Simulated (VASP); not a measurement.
Computed with PBE GGA, VASP's PBE PAW potentials (set 64) (plane waves; VASP).

Input for VASP

### KPOINTS
```
kpoints
0
gamma
1 1 1
```

**POSCAR**
```
Ga36N35Si
1
    4.8683178927    -8.4321738171     0.0000000000
    4.8683178927     8.4321738171     0.0000000000
    0.0000000000     0.0000000000    10.5562839806
Ga N Si
36 35 1
Direct
  0.2222220000   0.1111110000   0.2500000000
  0.1111110000   0.2222220000   0.0000000000
  0.2222220000   0.1111110000   0.7500000000
  0.1111110000   0.2222220000   0.5000000000
  0.2222220000   0.4444440000   0.2500000000
  0.1111110000   0.5555560000   0.0000000000
  0.2222220000   0.4444440000   0.7500000000
  0.1111110000   0.5555560000   0.5000000000
  0.2222220000   0.7777780000   0.2500000000
  0.1111110000   0.8888890000   0.0000000000
  0.2222220000   0.7777780000   0.7500000000
  0.1111110000   0.8888890000   0.5000000000
  0.5555560000   0.1111110000   0.2500000000
  0.4444440000   0.2222220000   0.0000000000
  0.5555560000   0.1111110000   0.7500000000
  0.4421790000   0.2200230000   0.4968720000
  0.5545870000   0.4384080000   0.2463480000
  0.4444440000   0.5555560000   0.0000000000
  0.5555560000   0.4444440000   0.7500000000
  0.4491410000   0.5550940000   0.4980370000
  0.5555560000   0.7777780000   0.2500000000
  0.4444440000   0.8888890000   0.0000000000
  0.5555560000   0.7777780000   0.7500000000
  0.4444440000   0.8888890000   0.5000000000
  0.8888890000   0.1111110000   0.2500000000
  0.7777780000   0.2222220000   0.0000000000
  0.8888890000   0.1111110000   0.7500000000
  0.7777780000   0.2222220000   0.5000000000
  0.8888890000   0.4444440000   0.2500000000
  0.7777780000   0.5555560000   0.0000000000
  0.8888890000   0.4444440000   0.7500000000
  0.7825300000   0.5571920000   0.5011580000
  0.8888890000   0.7777780000   0.2500000000
  0.7777780000   0.8888890000   0.0000000000
  0.8888890000   0.7777780000   0.7500000000
  0.7777780000   0.8888890000   0.5000000000
  0.2239110000   0.1170520000   0.4344490000
  0.1111110000   0.2222220000   0.1885000000
  0.2222220000   0.1111110000   0.9385000000
  0.1111110000   0.2222220000   0.6885000000
  0.2174900000   0.4446560000   0.4347650000
  0.1111110000   0.5555560000   0.1885000000
  0.2222220000   0.4444440000   0.9385000000
  0.1111110000   0.5555560000   0.6885000000
  0.2222220000   0.7777780000   0.4385000000
  0.1111110000   0.8888890000   0.1885000000
  0.2222220000   0.7777780000   0.9385000000
  0.1111110000   0.8888890000   0.6885000000
  0.5574610000   0.1172660000   0.4349410000
  0.4427000000   0.2158220000   0.1881800000
  0.5555560000   0.1111110000   0.9385000000
  0.4463350000   0.2261090000   0.6891220000
  0.4454670000   0.5584110000   0.1838370000
  0.5555560000   0.4444440000   0.9385000000
  0.4491910000   0.5598330000   0.6840960000
  0.5534980000   0.7775950000   0.4405040000
  0.4444440000   0.8888890000   0.1885000000
  0.5555560000   0.7777780000   0.9385000000
  0.4444440000   0.8888890000   0.6885000000
  0.8888890000   0.1111110000   0.4385000000
  0.7777780000   0.2222220000   0.1885000000
  0.8888890000   0.1111110000   0.9385000000
  0.7777780000   0.2222220000   0.6885000000
  0.8953500000   0.4457140000   0.4385870000
  0.7788990000   0.5520900000   0.1859780000
  0.8888890000   0.4444440000   0.9385000000
  0.7816760000   0.5610370000   0.6863790000
  0.8840030000   0.7724630000   0.4414520000
  0.7777780000   0.8888890000   0.1885000000
  0.8888890000   0.7777780000   0.9385000000
  0.7777780000   0.8888890000   0.6885000000
  0.5564100000   0.4405510000   0.4431410000
```

### INCAR
```
SYSTEM = Ga36N35Si
PREC = Normal
ENCUT = 400
EDIFF = 1E-5
NELM = 100
ALGO = Fast
LREAL = Auto
LASPH = .TRUE.
ISMEAR = 0
SIGMA = 0.05
GGA = PE
LMAXMIX = 4
LWAVE = .TRUE.
LCHARG = .FALSE.
NELMIN = 4
ISYM = 0
NELECT = 284.0
IBRION = 2
ISIF = 2
NSW = 60
EDIFFG = -0.03
```

POTCAR, in this order: Ga N Si (PBE.64 set). Program: vasp_gam.

The run wrote:

File OSZICAR:
```
...
RMM:   2    -0.435053379396E+03   -0.11954E-02   -0.16192E-02   360   0.285E-01    0.903E-02
RMM:   3    -0.435053506315E+03   -0.12692E-03   -0.30491E-03   395   0.105E-01    0.615E-02
RMM:   4    -0.435053438884E+03    0.67432E-04   -0.48107E-04   363   0.469E-02    0.198E-02
RMM:   5    -0.435053441048E+03   -0.21638E-05   -0.11037E-04   373   0.209E-02    0.109E-02
RMM:   6    -0.435053441266E+03   -0.21866E-06   -0.26359E-05   240   0.991E-03
  16 F= -.43505344E+03 E0= -.43505343E+03  d E =-.472330E-02
       N       E                     dE             d eps       ncg     rms          rms(c)
DAV:   1    -0.435053519086E+03   -0.78039E-04   -0.25261E-02   424   0.403E-01    0.321E-02
RMM:   2    -0.435053555768E+03   -0.36682E-04   -0.47501E-04   360   0.487E-02    0.157E-02
RMM:   3    -0.435053560206E+03   -0.44379E-05   -0.92670E-05   311   0.183E-02    0.104E-02
RMM:   4    -0.435053558608E+03    0.15978E-05   -0.14336E-05   219   0.822E-03
  17 F= -.43505356E+03 E0= -.43505355E+03  d E =-.484064E-02
       N       E                     dE             d eps       ncg     rms          rms(c)
DAV:   1    -0.435055187380E+03   -0.16272E-02   -0.95511E-01   368   0.247E+00    0.191E-01
RMM:   2    -0.435056444448E+03   -0.12571E-02   -0.16920E-02   361   0.283E-01    0.830E-02
RMM:   3    -0.435056530311E+03   -0.85864E-04   -0.25788E-03   384   0.105E-01    0.581E-02
RMM:   4    -0.435056462615E+03    0.67697E-04   -0.45957E-04   360   0.463E-02    0.193E-02
RMM:   5    -0.435056470098E+03   -0.74835E-05   -0.12891E-04   382   0.219E-02    0.931E-03
RMM:   6    -0.435056470617E+03   -0.51838E-06   -0.18425E-05   224   0.922E-03
  18 F= -.43505647E+03 E0= -.43505646E+03  d E =-.291201E-02
       N       E                     dE             d eps       ncg     rms          rms(c)
DAV:   1    -0.435056470951E+03   -0.85284E-06   -0.67942E-05   376   0.207E-02    0.248E-03
RMM:   2    -0.435056471003E+03   -0.52045E-07   -0.18905E-06   215   0.315E-03    0.127E-03
RMM:   3    -0.435056470996E+03    0.69558E-08   -0.49345E-08    79   0.123E-03    0.751E-04
RMM:   4    -0.435056470993E+03    0.30814E-08   -0.48800E-08    70   0.131E-03
  19 F= -.43505647E+03 E0= -.43505646E+03  d E =-.291238E-02
       N       E                     dE             d eps       ncg     rms          rms(c)
DAV:   1    -0.435057680359E+03   -0.12094E-02   -0.48765E-01   368   0.175E+00    0.140E-01
RMM:   2    -0.435058339721E+03   -0.65936E-03   -0.88239E-03   361   0.204E-01    0.626E-02
RMM:   3    -0.435058424956E+03   -0.85236E-04   -0.16547E-03   393   0.771E-02    0.436E-02
RMM:   4    -0.435058389707E+03    0.35250E-04   -0.23687E-04   363   0.334E-02    0.144E-02
RMM:   5    -0.435058392032E+03   -0.23256E-05   -0.58066E-05   296   0.154E-02
  20 F= -.43505839E+03 E0= -.43505838E+03  d E =-.192104E-02
       N       E                     dE             d eps       ncg     rms          rms(c)
DAV:   1    -0.435058425922E+03   -0.36215E-04   -0.29849E-02   416   0.432E-01    0.360E-02
RMM:   2    -0.435058471546E+03   -0.45624E-04   -0.58346E-04   362   0.527E-02    0.168E-02
RMM:   3    -0.435058477281E+03   -0.57352E-05   -0.10808E-04   326   0.200E-02    0.117E-02
RMM:   4    -0.435058475289E+03    0.19916E-05   -0.17520E-05   223   0.910E-03
  21 F= -.43505848E+03 E0= -.43505846E+03  d E =-.200430E-02
       N       E                     dE             d eps       ncg     rms          rms(c)
DAV:   1    -0.435059221406E+03   -0.74412E-03   -0.39133E-01   360   0.157E+00    0.129E-01
RMM:   2    -0.435059692820E+03   -0.47141E-03   -0.69741E-03   360   0.183E-01    0.561E-02
RMM:   3    -0.435059769532E+03   -0.76712E-04   -0.13825E-03   389   0.701E-02    0.395E-02
RMM:   4    -0.435059746800E+03    0.22732E-04   -0.18666E-04   365   0.295E-02    0.154E-02
RMM:   5    -0.435059748531E+03   -0.17315E-05   -0.51181E-05   286   0.145E-02
  22 F= -.43505975E+03 E0= -.43505973E+03  d E =-.127324E-02
       N       E                     dE             d eps       ncg     rms          rms(c)
DAV:   1    -0.435059755581E+03   -0.87816E-05   -0.33970E-03   432   0.146E-01    0.132E-02
RMM:   2    -0.435059761203E+03   -0.56219E-05   -0.72469E-05   315   0.189E-02    0.638E-03
RMM:   3    -0.435059762103E+03   -0.89985E-06   -0.13616E-05   221   0.743E-03    0.452E-03
RMM:   4    -0.435059762083E+03    0.20354E-07   -0.29197E-06   204   0.349E-03
  23 F= -.43505976E+03 E0= -.43505975E+03  d E =-.128679E-02
       N       E                     dE             d eps       ncg     rms          rms(c)
DAV:   1    -0.435060046317E+03   -0.28421E-03   -0.35430E-01   360   0.148E+00    0.122E-01
RMM:   2    -0.435060426452E+03   -0.38014E-03   -0.62050E-03   360   0.171E-01    0.533E-02
RMM:   3    -0.435060488602E+03   -0.62150E-04   -0.12564E-03   390   0.660E-02    0.383E-02
RMM:   4    -0.435060463616E+03    0.24986E-04   -0.17144E-04   362   0.277E-02    0.152E-02
RMM:   5    -0.435060463788E+03   -0.17207E-06   -0.54679E-05   303   0.148E-02
  24 F= -.43506046E+03 E0= -.43506045E+03  d E =-.701705E-03
       N       E                     dE             d eps       ncg     rms          rms(c)
DAV:   1    -0.435060547627E+03   -0.84011E-04   -0.22803E-02   368   0.376E-01    0.303E-02
RMM:   2    -0.435060568388E+03   -0.20761E-04   -0.37093E-04   360   0.417E-02    0.129E-02
RMM:   3    -0.435060570974E+03   -0.25863E-05   -0.70177E-05   296   0.159E-02    0.877E-03
RMM:   4    -0.435060569512E+03    0.14624E-05   -0.93469E-06   217   0.658E-03
  25 F= -.43506057E+03 E0= -.43506055E+03  d E =-.807429E-03
       N       E                     dE             d eps       ncg     rms          rms(c)
DAV:   1    -0.435060728890E+03   -0.15792E-03   -0.16647E-01   360   0.104E+00    0.813E-02
RMM:   2    -0.435060949496E+03   -0.22061E-03   -0.30436E-03   360   0.120E-01    0.368E-02
RMM:   3    -0.435060970966E+03   -0.21471E-04   -0.51523E-04   388   0.449E-02    0.253E-02
RMM:   4    -0.435060958403E+03    0.12563E-04   -0.83836E-05   352   0.196E-02    0.889E-03
RMM:   5    -0.435060958949E+03   -0.54585E-06   -0.20247E-05   227   0.947E-03
  26 F= -.43506096E+03 E0= -.43506094E+03  d E =-.389437E-03
       N       E                     dE             d eps       ncg     rms          rms(c)
DAV:   1    -0.435060975377E+03   -0.16974E-04   -0.48336E-03   416   0.176E-01    0.135E-02
RMM:   2    -0.435060980717E+03   -0.53403E-05   -0.80678E-05   316   0.195E-02    0.597E-03
RMM:   3    -0.435060980819E+03   -0.10169E-06   -0.11216E-05   216   0.716E-03    0.383E-03
RMM:   4    -0.435060980515E+03    0.30359E-06   -0.24287E-06   206   0.322E-03
  27 F= -.43506098E+03 E0= -.43506097E+03  d E =-.411003E-03
       N       E                     dE             d eps       ncg     rms          rms(c)
DAV:   1    -0.435061036527E+03   -0.55708E-04   -0.85322E-02   360   0.747E-01    0.550E-02
RMM:   2    -0.435061157132E+03   -0.12061E-03   -0.15552E-03   360   0.850E-02    0.246E-02
RMM:   3    -0.435061167457E+03   -0.10324E-04   -0.24654E-04   384   0.316E-02    0.175E-02
RMM:   4    -0.435061161239E+03    0.62173E-05   -0.44829E-05   295   0.144E-02
  28 F= -.43506116E+03 E0= -.43506115E+03  d E =-.180724E-03
       N       E                     dE             d eps       ncg     rms          rms(c)
DAV:   1    -0.435061168781E+03   -0.13249E-05   -0.26854E-03   416   0.133E-01    0.968E-03
RMM:   2    -0.435061172014E+03   -0.32327E-05   -0.45192E-05   263   0.145E-02    0.413E-03
RMM:   3    -0.435061171951E+03    0.62821E-07   -0.52036E-06   205   0.509E-03    0.251E-03
RMM:   4    -0.435061171744E+03    0.20778E-06   -0.10354E-06   156   0.232E-03
  29 F= -.43506117E+03 E0= -.43506116E+03  d E =-.191228E-03
```

**OUTCAR**
```
------------------------ aborting loop because EDIFF is reached ----------------------------------------
  FORCE on cell =-STRESS in cart. coord.  units (eV):
  Direction    XX          YY          ZZ          XY          YZ          ZX
  --------------------------------------------------------------------------------------
  Total      -21.3501730    -21.0774400    -13.7150666     -0.0114253     -0.0615836      0.1911862
  in kB      -39.4686653    -38.9644818    -25.3541447     -0.0211212     -0.1138456      0.3534335
  external PRESSURE =     -34.5957639 kB  Pullay stress =       0.0000000 kB
  volume of cell :      866.68
      direct lattice vectors                 reciprocal lattice vectors
     4.868317893 -8.432173817  0.000000000     0.102704879 -0.059296690  0.000000000
     4.868317893  8.432173817  0.000000000     0.102704879  0.059296690  0.000000000
     0.000000000  0.000000000 10.556283981     0.000000000  0.000000000  0.094730305
  FREE ENERGIE OF THE ION-ELECTRON SYSTEM (eV)
  ---------------------------------------------------
  free  energy   TOTEN  =      -435.0611717435 eV

  energy  without entropy=     -435.0611440670  energy(sigma->0) =     -435.06115791

 reached required accuracy - stopping structural energy minimisation
```
(Selected blocks of OUTCAR.)

**CONTCAR**
```
Ga36N35Si
   1.00000000000000
     4.8683178927000004   -8.4321738171000007    0.0000000000000000
     4.8683178927000004    8.4321738171000007    0.0000000000000000
     0.0000000000000000    0.0000000000000000   10.5562839805999999
  Ga              N               Si
    36    35     1
Direct
     0.2229575308287873    0.1110628240020296    0.2447900318063910
     0.1093798764071580    0.2213027630640318    0.0017666849995024
     0.2155387157027873    0.1085450496053368    0.7543403595068320
     0.1088363414871770    0.2211238086778935    0.5018339512218332
     0.2231899140921431    0.4447042087450070    0.2448371909602974
     0.1118895177346300    0.5566790038301234    0.0016704069801283
     0.2155309793109255    0.4404203534284423    0.7543771662517070
     0.1127192525360318    0.5580899456749077    0.5008348453566341
     0.2222701669116201    0.7775475762431716    0.2483866904995068
     0.1118401771214645    0.8883540192721664    0.0016948951909525
     0.2226922909956675    0.7780858096699765    0.7519594854706420
     0.1124896121839094    0.8877453523438491    0.5008534187727021
     0.5548766456268927    0.1112158785949203    0.2446351026674683
     0.4411496412947348    0.2155084303631689    0.9899317499586170
     0.5602580139397342    0.1086610943927348    0.7543432688793397
     0.4259570290516649    0.1848896572897319    0.5208302588185256
     0.5551372108436272    0.4438973464526661    0.2030641425953821
     0.4412556394579214    0.5587136065384682    0.9900581522967539
     0.5560859129357814    0.4446687929690021    0.7525896375423847
     0.4262824232440274    0.5743364767668820    0.5210316285535008
     0.5550351571715496    0.7765995846998350    0.2447338675224940
     0.4437949673643106    0.8884154649607708    0.0013184907081160
     0.5602462354156850    0.7849895402097268    0.7544326928396905
     0.4423930204246237    0.8878154412462209    0.5007613257906123
     0.8888584312867147    0.1110579472412257    0.2501458281126859
     0.7788117696956162    0.2213623574658939    0.0018026345592013
     0.8892373307291966    0.1114061883756161    0.7518238203867704
     0.7795272710584822    0.2211844501352490    0.5019804254728431
     0.8884010737345122    0.4447782298560127    0.2448680807997194
     0.7843442133684622    0.5588255743809178    0.9902754724410647
     0.8923556817128405    0.4406657825752718    0.7548554966998540
     0.8154384800779901    0.5744016059642068    0.5217111442286506
     0.8883007240154998    0.7765667338489287    0.2449496327643227
     0.7788735077177283    0.8908105012449919    0.0018793074526474
     0.8922065157576881    0.7851186110465808    0.7548543858755143
     0.7795438982496488    0.8918961758697392    0.5019928520739331
     0.2228900672171713    0.1124710561668814    0.4363798661620290
     0.1111465536137339    0.2220142845125191    0.1902287994008169
     0.2177971685220469    0.1087412208176884    0.9387754249962199
     0.1108046575204586    0.2221173946198142    0.6877955830618552
     0.2231719050781432    0.4437792624654134    0.4364501301968801
     0.1112695834625109    0.5556724716034169    0.1897585355569384
     0.2178914057841495    0.4422156827202349    0.9388542033310130
     0.1117430399328708    0.5562805624043403    0.6868007567071379
     0.2225409556008409    0.7779203370461011    0.4374907048761967
     0.1111216367483826    0.8882871858281736    0.1897935903690910
     0.2224965437246498    0.7778440687545174    0.9388985554405460
     0.1116870014011939    0.8888769295428537    0.6867981401801508
     0.5567475886486972    0.1126533776897181    0.4362981502307380
     0.4399186371463666    0.2133136347408990    0.1764518360539511
     0.5579640248632883    0.1089607058243223    0.9387602080429295
     0.4424384518123721    0.2177273529266646    0.6994149031859563
     0.4401988848460368    0.5595726653697154    0.1766101395069359
     0.5556396253948158    0.4443448324916853    0.9396480362146034
     0.4424851169914348    0.5580399460112194    0.6996689563353976
     0.5567656521564194    0.7774360347284275    0.4363747871832632
     0.4440502006454494    0.8884218967079346    0.1894911990248585
     0.5580331155276627    0.7821239980706421    0.9388627447719703
     0.4445324914923775    0.8889662294364594    0.6867552342182195
     0.8892393801771572    0.1113812040981677    0.4384862933908337
     0.7776591758813082    0.2221217369435940    0.1902540872134951
     0.8890120664961775    0.1111910885090921    0.9391373805321602
     0.7786126660575816    0.2224417286644237    0.6879486800520737
     0.8877791868176249    0.4438420814214900    0.4365402315603181
     0.7859949055531809    0.5595260468757767    0.1768540112141372
     0.8913631025835078    0.4424284729515335    0.9392094728353501
     0.7831512491920349    0.5583767799654412    0.7003281369700142
     0.8876545707451626    0.7772485790670508    0.4365136579061916
     0.7777658762129874    0.8887162673713246    0.1903193003966558
     0.8913455824029298    0.7822893273978369    0.9392277735117016
     0.7785804851151501    0.8897702669779680    0.6879384119977983
     0.5571862751469004    0.4451991022309537    0.4180135513142793
```

At this cut-off the stress carries a Pulay error, which pulls relaxed volumes low. The cell is charged, with a uniform compensating background. The supercell is sampled at Γ alone, which is coarse: total energies, pressure and levels can be off, energies of defects by several tenths of an eV.

The cell is a supercell with a defect, built from GaN (wurtzite): Si_N, charge +3. The run is not spin-polarised, so no state with unpaired spins was tried.
